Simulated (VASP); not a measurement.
These are HSE06 screened hybrid, VASP's PBE PAW potentials (set 64) (plane waves; VASP) values and carry that method's errors.

The input files of a VASP run:

**INCAR**
```
SYSTEM=CsSnI3
PREC=Accurate; ENCUT=300; LREAL=.FALSE.
LASPH=.TRUE.; ISYM=3
EDIFF=1E-6; NELM=100; ALGO=Normal
LMAXMIX=4
ISMEAR=-1; SIGMA=0.02
GGA=PE; LHFCALC=.TRUE.; AEXX=0.25
HFSCREEN=0.2; PRECFOCK=Fast
ISIF=2
LWAVE=.FALSE.; LCHARG=.FALSE.
```

**KPOINTS**
```
Automatic mesh
0
Gamma
3 3 3
0 0 0
```

### POSCAR
```
CsSnI3
1
    6.1762210000     0.0000000000     0.0000000000
    0.0000000000     6.1762210000     0.0000000000
    0.0000000000     0.0000000000     6.1762210000
Cs Sn I
1 1 3
Direct
  0.5000000000   0.5000000000   0.5000000000
  0.0000000000   0.0000000000   0.0000000000
  0.5000000000   0.0000000000   0.0000000000
  0.0000000000   0.5000000000   0.0000000000
  0.0000000000   0.0000000000   0.5000000000
```

POTCAR, in this order: Cs_sv Sn_d I (PBE.64 set). Program: vasp_std.

What VASP printed:

### OSZICAR
```
       N       E                     dE             d eps       ncg     rms          rms(c)
DAV:   1    -0.553634774878E+04   -0.55363E+04   -0.13991E+04   224   0.103E+03
DAV:   2    -0.582587448461E+04   -0.28953E+03   -0.28175E+03   260   0.260E+02
DAV:   3    -0.585836195577E+04   -0.32487E+02   -0.32425E+02   238   0.102E+02
DAV:   4    -0.585933545552E+04   -0.97350E+00   -0.97279E+00   318   0.212E+01
DAV:   5    -0.169574905154E+02    0.58424E+04   -0.19928E+01   226   0.344E+01    0.877E+00
DAV:   6    -0.169012897528E+02    0.56201E-01   -0.16680E+00   222   0.672E+00    0.617E+00
DAV:   7    -0.169103784592E+02   -0.90887E-02   -0.32069E-01   294   0.236E+00    0.459E+00
DAV:   8    -0.169125266356E+02   -0.21482E-02   -0.25569E-02   254   0.738E-01    0.283E+00
DAV:   9    -0.169112752455E+02    0.12514E-02   -0.36295E-03   268   0.326E-01    0.162E+00
DAV:  10    -0.169109151420E+02    0.36010E-03   -0.12338E-03   248   0.191E-01    0.879E-01
DAV:  11    -0.169109218476E+02   -0.67056E-05   -0.48775E-04   244   0.114E-01    0.464E-01
DAV:  12    -0.169109725843E+02   -0.50737E-04   -0.19646E-04   258   0.708E-02    0.247E-01
DAV:  13    -0.169110107795E+02   -0.38195E-04   -0.94239E-05   252   0.468E-02    0.133E-01
DAV:  14    -0.169110340985E+02   -0.23319E-04   -0.49022E-05   250   0.330E-02    0.731E-02
DAV:  15    -0.169110475789E+02   -0.13480E-04   -0.25481E-05   236   0.232E-02    0.407E-02
DAV:  16    -0.169110550119E+02   -0.74330E-05   -0.13464E-05   238   0.164E-02    0.233E-02
DAV:  17    -0.169110588980E+02   -0.38861E-05   -0.68897E-06   220   0.117E-02    0.138E-02
DAV:  18    -0.169110608876E+02   -0.19896E-05   -0.36347E-06   196   0.869E-03    0.855E-03
DAV:  19    -0.169110618711E+02   -0.98348E-06   -0.18244E-06   172   0.620E-03
   1 F= -.16911062E+02 E0= -.16911062E+02  d E =-.444529E-11
```

File OUTCAR:
```
------------------------ aborting loop because EDIFF is reached ----------------------------------------
  FORCE on cell =-STRESS in cart. coord.  units (eV):
  Direction    XX          YY          ZZ          XY          YZ          ZX
  --------------------------------------------------------------------------------------
  Total        0.0457555      0.0457555      0.0457555     -0.0000000     -0.0000000      0.0000000
  in kB        0.3111610      0.3111610      0.3111610     -0.0000000     -0.0000000      0.0000000
  external PRESSURE =       0.3111610 kB  Pullay stress =       0.0000000 kB
  volume of cell :      235.60
      direct lattice vectors                 reciprocal lattice vectors
     6.176221000  0.000000000  0.000000000     0.161911305  0.000000000  0.000000000
     0.000000000  6.176221000  0.000000000     0.000000000  0.161911305  0.000000000
     0.000000000  0.000000000  6.176221000     0.000000000  0.000000000  0.161911305
 POSITION                                       TOTAL-FORCE (eV/Angst)
 -----------------------------------------------------------------------------------
      3.08811      3.08811      3.08811         0.000000      0.000000      0.000000
      0.00000      0.00000      0.00000         0.000000      0.000000      0.000000
      3.08811      0.00000      0.00000         0.000000      0.000000      0.000000
      0.00000      3.08811      0.00000         0.000000      0.000000      0.000000
      0.00000      0.00000      3.08811         0.000000      0.000000      0.000000
 -----------------------------------------------------------------------------------
    total drift:                                0.000005      0.000006      0.000001
  FREE ENERGIE OF THE ION-ELECTRON SYSTEM (eV)
  ---------------------------------------------------
  free  energy   TOTEN  =       -16.9110618711 eV

  energy  without entropy=      -16.9110618711  energy(sigma->0) =      -16.91106187

  exchange ACFDT corr.  =         0.00000000  see jH, gK, PRB 81, 115126
```
(Selected blocks of OUTCAR.)

At this cut-off the stress carries a Pulay error, which pulls relaxed volumes low.

The structure comes from a computed database's CsSnI3 entry; how it stands against other phases isn't given here. The cell was not relaxed at this level.
